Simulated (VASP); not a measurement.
Given:

```
CELL_PARAMETERS angstrom
      1.89720    -3.28605     0.00000
      1.89720     3.28605     0.00000
      0.00000     0.00000     5.81400
ATOMIC_POSITIONS crystal
  Mn 0.00000 0.00000 0.50000
  Mn 0.00000 0.00000 0.00000
  As 0.33333 0.66667 0.25000
  As 0.66667 0.33333 0.75000
```
Starting moments (μB, in the order of the record's atoms Mn Mn As As): 3.6 3.6 0.0 0.0.

Computed with PBE GGA + U (Dudarev), VASP's PBE PAW potentials (set 64) (plane waves; VASP). Settings: 400 eV cut-off, 8×8×5 Γ-centred mesh, first-order Methfessel-Paxton smearing of 0.10 eV, potentials Mn_pv As, U − J: Mn 4.00 eV.

The moments were started parallel, and other spin orders were not tried in this run.

What does the run give for the cell moment, energy per atom (σ→0), pressure, band gap (on the k-mesh) with the smallest direct gap where there is one?

The band gap (on the k-mesh) is none (metal, semimetal or under 0.01 eV) and the cell moment is 8.04 μB. The energy per atom (σ→0) is -6.020 eV/atom and the pressure comes out as 58.1 kbar.

Give the moment on each site (PAW-sphere projection).

```
site  moment (μB)
----  -----------
Mn1          4.22
Mn2          4.22
As3         -0.23
As4         -0.23
```

The absolute energy has meaning only against runs of the same code, potentials and settings.

The compound is MnAs in the NiAs type structure. The cell was not relaxed at this level. The run is one of a series of settings (LDAU = .TRUE., LDAUJ = 0 0, LDAUL = 2 -1, LDAUTYPE = 2, LDAUU = 4.0 0 against the base run), some of them coarse on purpose.
